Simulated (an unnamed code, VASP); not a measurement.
This is a calculation of AlCl for VASP 6.6.1.

Contents of INCAR:

```
SYSTEM = AlCl
PREC     = Accurate       ! precision mode
ENCUT    = 520            ! plane-wave cutoff, eV
EDIFF    = 1E-6           ! SCF threshold, eV
ISMEAR   = -1             ! smearing method
SIGMA    = 0.05           ! smearing width, eV
LREAL    = .False.        ! projectors in reciprocal space
LASPH    = .True.         ! aspherical terms in the spheres
NELM     = 60             ! most SCF steps
ALGO     = Normal         ! electronic algorithm
ISIF     = 2              ! what is computed and relaxed
LWAVE    = .False.        ! write WAVECAR
LCHARG   = .False.        ! write CHGCAR
GGA      = PE             ! functional
IBRION   = 2              ! ionic algorithm
NSW      = 60             ! ionic steps
EDIFFG   = -0.02          ! ionic threshold
```

The input KPOINTS:

```
Automatic mesh
0
Gamma
  8 8 8
  0 0 0
```

File POSCAR:

```
AlCl
1.0
    0.0000000000      2.8486347600      2.9056074552
    2.8486347600      0.0000000000      2.9056074552
    2.8486347600      2.8486347600      0.0000000000
Al Cl
1 1
Direct
    0.5000000000      0.5000000000      0.5000000000
    0.0000000000      0.0000000000      0.0000000000
```

Potentials or basis: VASP PAW PBE potentials, release 64 (Al, Cl).

Run with:

```sh
$ cat potpaw_PBE.64/Al/POTCAR potpaw_PBE.64/Cl/POTCAR > POTCAR
$ mpirun -np 1 vasp_std > vasp.out
```

**Question.** Set up the same calculation for the unnamed code. Potentials there: unnamed-code PAW.

**Answer.** As run (the cutoff follows the program's own potentials):

The input input.yaml:

```yaml
crystal:
  lattice:
    - [0.0, 2.84863476, 2.9056074552]
    - [2.84863476, 0.0, 2.9056074552]
    - [2.84863476, 2.84863476, 0.0]
  atoms:
    - { symbol: Al, position: [0.5, 0.5, 0.5] }
    - { symbol: Cl, position: [0.0, 0.0, 0.0] }
hamiltonian:
  xc: pbe
  pseudopotentials: { kind: paw }
kpoints:
  mp_grid: { grid: [8, 8, 8] }
scf:
  occupations: { method: fermi_dirac, width: 0.05 }
output:
  forces: true
  stress: true
  eigenvalues: true
relax:
  f_tol: 0.01
  max_steps: 40
```

Potentials or basis: unnamed-code PAW.

The run is started by

```console
$ dft run input.yaml --threads 2 --pin off --max-ram 5632MiB --backend cpu --events-out ev --progress --plain --runs-dir out
```

Both were run:

|  | VASP | unnamed code | unnamed code less VASP |
| --- | --- | --- | --- |
| gap on the k mesh at the Fermi level, each at its own relaxed structure (eV) | 0.41 | 0.41 | +0.006 |

Caveats: the relaxation stopped at its first step, so nothing moved. A k mesh can miss the band edges.

Run times:

|  | VASP | unnamed code |
| --- | --- | --- |
| wall time | not given | 0.96 s |
| run on | 1 core | 2 threads |
| processor | Intel Xeon 6975P-C (Granite Rapids) | Arm Neoverse V2 |
| launch command | `mpirun -np 1 vasp_std > vasp.out` | `dft run input.yaml --threads 2 --pin off --max-ram 5632MiB --backend cpu --events-out ev --progress --plain --runs-dir out` |

Each run was timed once on a host shared with other jobs, which can slow it. The unnamed code's time covers its whole relaxation. The unnamed code was a development build.
